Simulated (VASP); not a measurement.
Method: PBE GGA, VASP's PBE PAW potentials (set 64) (plane waves; VASP).

A VASP calculation is set up with these files.

**POSCAR**
```
CuSi64
1
   10.9370747000     0.0000000000     0.0000000000
    0.0000000000    10.9370747000     0.0000000000
    0.0000000000     0.0000000000    10.9370747000
Si Cu
64 1
Direct
  0.4995334638   0.9991620878   0.9999038611
  0.6276989627   0.1229611220   0.1223015541
  0.7510253078   0.2503114590   0.9995422805
  0.8748403676   0.3753412123   0.1255672421
  0.7504575489   0.9991855679   0.2506406969
  0.8749109087   0.1252642929   0.3749588736
  0.9996766223   0.9993909654   0.9998348532
  0.1242390143   0.1248497960   0.1243354519
  0.2492940976   0.2489022414   0.0000547968
  0.3743620881   0.3750305289   0.1237518017
  0.5005729762   0.5000025888   0.0006646698
  0.6252907467   0.6256271175   0.1245528426
  0.7501392746   0.7498594337   0.9999090710
  0.8746234233   0.8753667725   0.1246835107
  0.2486845847   0.9990048838   0.2490157338
  0.3747540815   0.1218194544   0.3749229398
  0.5027947840   0.2453574466   0.2477662424
  0.6264650011   0.3752752846   0.3759510544
  0.7495867879   0.5001145970   0.2496504054
  0.8748561673   0.6243149254   0.3749412390
  0.5008397875   0.9989035192   0.5010330483
  0.6251822192   0.1249247014   0.6252466608
  0.7503847338   0.2489580503   0.5009694595
  0.8749488922   0.3752373521   0.6250640580
  0.7499876630   0.9996761675   0.7501437317
  0.8748046452   0.1248204994   0.8748387834
  0.9992549992   0.4991051430   0.9997647484
  0.1217785496   0.6286689345   0.1218386542
  0.2507277591   0.7504174335   0.9991616107
  0.3748861218   0.8750417763   0.1251658451
  0.9998592031   0.2488788046   0.2496163090
  0.1231163721   0.3750873279   0.3749819220
  0.2454019087   0.5034517853   0.2464508524
  0.3748928658   0.6269760220   0.3752913378
  0.5006895117   0.7496321283   0.2495366581
  0.6249369772   0.8750215094   0.3749307183
  0.9996293336   0.9992861849   0.4996567183
  0.1224978949   0.1230268433   0.6275649155
  0.2480002897   0.2461367671   0.5031804167
  0.3755302448   0.3755350391   0.6276768747
  0.5041381243   0.5036764936   0.5052399755
  0.6284319678   0.6291203087   0.6283774081
  0.7514764216   0.7506111604   0.4995043628
  0.8752095441   0.8757389120   0.6253416279
  0.2504904056   0.9991561213   0.7507737293
  0.3749496343   0.1252149891   0.8751511688
  0.5009046466   0.2488483182   0.7508267092
  0.6248083807   0.3752941618   0.8754317165
  0.7506753815   0.4991412383   0.7510750907
  0.8750350787   0.6254670829   0.8750295585
  0.9987684623   0.7502087146   0.2507825003
  0.1247443423   0.8749926612   0.3748708740
  0.0000243661   0.5000997517   0.5010942803
  0.1244344446   0.6257643725   0.6253704690
  0.2492743537   0.7499195475   0.5009023951
  0.3749516990   0.8750512874   0.6251661755
  0.9993580531   0.2502004207   0.7509944665
  0.1249564635   0.3752547741   0.8752296789
  0.2489312396   0.5004128082   0.7504880037
  0.3749326275   0.6245220775   0.8752249531
  0.4994805067   0.7505007356   0.7515835625
  0.6252586675   0.8756644229   0.8752775539
  0.9997978516   0.7499618840   0.7502616955
  0.1246091804   0.8753471455   0.8747852349
  0.3760629757   0.3786698436   0.3746883656
```

### INCAR
```
ALGO = Fast
EDIFF = 1E-6
ENCUT = 400
GGA = PE
ISMEAR = 0
ISPIN = 2
ISYM = 0
LASPH = .TRUE.
LCHARG = .FALSE.
LHYPERFINE = .TRUE.
LMAXMIX = 4
LORBIT = 11
LREAL = Auto
LWAVE = .TRUE.
MAGMOM = 65*0.0154
NELECT = 265.0
NELM = 100
NELMIN = 4
NUPDOWN = 1
PREC = Normal
SIGMA = 0.05
SYSTEM = CuSi64
```

### KPOINTS
```
Automatic mesh
0
Gamma
1 1 1
0 0 0
```

POTCAR, in this order: Si Cu (PBE.64 set). Program: vasp_gam. Read from the step before: WAVECAR.

### Question
What will the output report for the largest plane-wave count and the FFT grid (NGX, NGY, NGZ)?

### Answer

```yaml
largest_plane_wave_count: 11924
FFT grid (NGX, NGY, NGZ): 54 × 54 × 54
```

The cell is a supercell with a defect, built from Si (diamond): Cu_i, charge +2.
